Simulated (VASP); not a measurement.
Method: RPBE GGA, VASP's PBE PAW potentials (set 64) (plane waves; VASP).

VASP ran on this input.

KPOINTS:
```
Automatic mesh
0
Gamma
7 7 10
0 0 0
```

File POSCAR:
```
IrO2
1.0
  4.5759958317   0.0000000000   0.0000000000
  0.0000000000   4.5759958317   0.0000000000
  0.0000000000   0.0000000000   3.2023467215
Ir O
2 4
direct
  0.0000000000   1.0000000000   0.0000000000
  0.5000000000   0.5000000000   0.5000000000
  0.3082094760   0.3082094760   0.0000000000
  0.8082094760   0.1917905240   0.5000000000
  0.1917905240   0.8082094760   0.5000000000
  0.6917905240   0.6917905240   0.0000000000
```

**INCAR**
```
SYSTEM  =  IrO2
LMAXMIX  =  6   ! l cut-off of mixed one-centre charges
LWAVE  =  .FALSE.
LASPH  =  .TRUE.
ISIF  =  4   ! ions and shape, fixed volume
IBRION  =  2   ! conjugate gradients
ALGO  =  Normal
NSW  =  30
LREAL  =  .FALSE.
EDIFF  =  1E-7   ! SCF stop (eV)
GGA  =  RP   ! RPBE
ENCUT  =  520   ! plane-wave cut-off (eV)
NELM  =  100
ISMEAR  =  1   ! Methfessel-Paxton
SIGMA  =  0.1
EDIFFG  =  -0.01
PREC  =  Accurate
LCHARG  =  .FALSE.
```

POTCAR, in this order: Ir O (PBE.64 set). Program: vasp_std.

What VASP printed:

File OUTCAR:
```
 ion  position               nearest neighbor table
   1  0.000  0.000  0.000-   3 1.99   6 1.99   5 2.03   4 2.03   4 2.03   5 2.03
   2  0.500  0.500  0.500-   4 1.99   5 1.99   3 2.03   6 2.03   3 2.03   6 2.03
   3  0.308  0.308  0.000-   1 1.99   2 2.03   2 2.03
   4  0.808  0.192  0.500-   2 1.99   1 2.03   1 2.03
   5  0.192  0.808  0.500-   2 1.99   1 2.03   1 2.03
   6  0.692  0.692  0.000-   1 1.99   2 2.03   2 2.03
  LATTYP: Found a simple tetragonal cell.
 ALAT       =     4.5759958317
 C/A-ratio  =     0.6998141693
 Subroutine PRICEL returns:
 Original cell was already a primitive cell.
 Subroutine GETGRP returns: Found 16 space group operations
The static configuration has the point symmetry D_2h.
 The point group associated with its full space group is D_4h.
The dynamic configuration has the point symmetry D_2h.
 Subroutine INISYM returns: Found 16 space group operations
 Subroutine IBZKPT returns following result:
 Found     60 irreducible k-points:

 Following reciprocal coordinates:
            Coordinates               Weight
  0.000000  0.000000  0.000000      1.000000
  0.142857  0.000000  0.000000      4.000000
  0.285714  0.000000  0.000000      4.000000
  0.428571  0.000000  0.000000      4.000000
  0.142857  0.142857  0.000000      4.000000
  0.285714  0.142857  0.000000      8.000000
  0.428571  0.142857  0.000000      8.000000
  0.285714  0.285714  0.000000      4.000000
  0.428571  0.285714  0.000000      8.000000
  0.428571  0.428571  0.000000      4.000000
  0.000000  0.000000  0.100000      2.000000
  0.142857  0.000000  0.100000      8.000000
  0.285714  0.000000  0.100000      8.000000
  0.428571  0.000000  0.100000      8.000000
  0.142857  0.142857  0.100000      8.000000
  0.285714  0.142857  0.100000     16.000000
  0.428571  0.142857  0.100000     16.000000
  0.285714  0.285714  0.100000      8.000000
...
```

File OSZICAR:
```
       N       E                     dE             d eps       ncg     rms          rms(c)
DAV:   1     0.480450780171E+03    0.48045E+03   -0.21670E+04  3000   0.167E+03
DAV:   2     0.143635094086E+02   -0.46609E+03   -0.45602E+03  3088   0.475E+02
DAV:   3    -0.448415903425E+02   -0.59205E+02   -0.57691E+02  4492   0.161E+02
DAV:   4    -0.471543167243E+02   -0.23127E+01   -0.22474E+01  3656   0.323E+01
DAV:   5    -0.472322237976E+02   -0.77907E-01   -0.77817E-01  4104   0.597E+00    0.450E+01
DAV:   6    -0.402387807909E+02    0.69934E+01   -0.54298E+01  4513   0.639E+01    0.222E+01
DAV:   7    -0.394112653763E+02    0.82752E+00   -0.72208E+00  4548   0.318E+01    0.139E+01
DAV:   8    -0.393332195249E+02    0.78046E-01   -0.74180E-01  4717   0.924E+00    0.121E+00
DAV:   9    -0.393302008921E+02    0.30186E-02   -0.30992E-02  3726   0.147E+00    0.542E-01
DAV:  10    -0.393280622935E+02    0.21386E-02   -0.84710E-03  4346   0.114E+00    0.155E-01
DAV:  11    -0.393281179781E+02   -0.55685E-04   -0.19748E-03  3532   0.313E-01    0.748E-02
DAV:  12    -0.393281568681E+02   -0.38890E-04   -0.13295E-04  3946   0.130E-01    0.316E-02
DAV:  13    -0.393281605087E+02   -0.36406E-05   -0.30433E-05  3692   0.395E-02    0.569E-03
DAV:  14    -0.393281615039E+02   -0.99523E-06   -0.29419E-06  3648   0.127E-02    0.242E-03
DAV:  15    -0.393281613457E+02    0.15819E-06   -0.36391E-07  3018   0.468E-03    0.111E-03
DAV:  16    -0.393281613670E+02   -0.21289E-07   -0.40159E-08  2116   0.202E-03
   1 F= -.39328161E+02 E0= -.39328357E+02  d E =-.393282E+02
       N       E                     dE             d eps       ncg     rms          rms(c)
DAV:   1    -0.393284091747E+02   -0.24783E-03   -0.36205E-02  3044   0.148E+00    0.151E-01
DAV:   2    -0.393282888890E+02    0.12029E-03   -0.11364E-03  4039   0.310E-01    0.902E-02
DAV:   3    -0.393281978728E+02    0.91016E-04   -0.13503E-04  3953   0.981E-02    0.274E-02
DAV:   4    -0.393281953945E+02    0.24782E-05   -0.32068E-05  4019   0.449E-02    0.832E-03
DAV:   5    -0.393281952476E+02    0.14697E-06   -0.23520E-06  3675   0.153E-02    0.330E-03
DAV:   6    -0.393281952615E+02   -0.13909E-07   -0.22444E-07  2160   0.400E-03
   2 F= -.39328195E+02 E0= -.39328428E+02  d E =-.338945E-04
       N       E                     dE             d eps       ncg     rms          rms(c)
DAV:   1    -0.393282714494E+02   -0.76202E-04   -0.63464E-03  3030   0.620E-01    0.636E-02
DAV:   2    -0.393282495517E+02    0.21898E-04   -0.19849E-04  4032   0.130E-01    0.379E-02
DAV:   3    -0.393282333487E+02    0.16203E-04   -0.23610E-05  3944   0.411E-02    0.115E-02
DAV:   4    -0.393282328563E+02    0.49244E-06   -0.55969E-06  4015   0.187E-02    0.344E-03
DAV:   5    -0.393282328817E+02   -0.25393E-07   -0.39170E-07  2924   0.632E-03
   3 F= -.39328233E+02 E0= -.39328450E+02  d E =-.715147E-04
```

OUTCAR:
```
------------------------ aborting loop because EDIFF is reached ----------------------------------------
  FORCE on cell =-STRESS in cart. coord.  units (eV):
  Direction    XX          YY          ZZ          XY          YZ          ZX
  --------------------------------------------------------------------------------------
  Total        0.0185709      0.0185709      0.0017316      0.0000000      0.0000000      0.0000000
  in kB        0.4437151      0.4437151      0.0413740      0.0000000      0.0000000      0.0000000
  external PRESSURE =       0.3096014 kB  Pullay stress =       0.0000000 kB
  volume of cell :       67.06
      direct lattice vectors                 reciprocal lattice vectors
     4.577432840 -0.000000000  0.000000000     0.218463063  0.000000000  0.000000000
    -0.000000000  4.577432840  0.000000000     0.000000000  0.218463063  0.000000000
     0.000000000  0.000000000  3.200336390     0.000000000  0.000000000  0.312467153
  FREE ENERGIE OF THE ION-ELECTRON SYSTEM (eV)
  ---------------------------------------------------
  free  energy   TOTEN  =       -39.3282328817 eV

  energy  without entropy=      -39.3288853122  energy(sigma->0) =      -39.32845036

 reached required accuracy - stopping structural energy minimisation
```
(Selected blocks of OUTCAR.)

File CONTCAR:
```
IrO2
   1.00000000000000
     4.5774328403672264   -0.0000000000000000    0.0000000000000000
    -0.0000000000000000    4.5774328403672264    0.0000000000000000
     0.0000000000000000    0.0000000000000000    3.2003363904583222
  Ir              O
     2     4
Direct
     0.0000000000000000    0.0000000000000000    0.0000000000000000
     0.5000000000000000    0.5000000000000000    0.5000000000000000
     0.3082612464898746    0.3082612464898746    0.0000000000000000
     0.8082612464898745    0.1917387535101254    0.5000000000000000
     0.1917387535101254    0.8082612464898745    0.5000000000000000
     0.6917387535101255    0.6917387535101255    0.0000000000000000
```

The compound is IrO2 in the rutile structure. This run relaxes it. Symmetry was kept, so distortions that lower it aren't found.
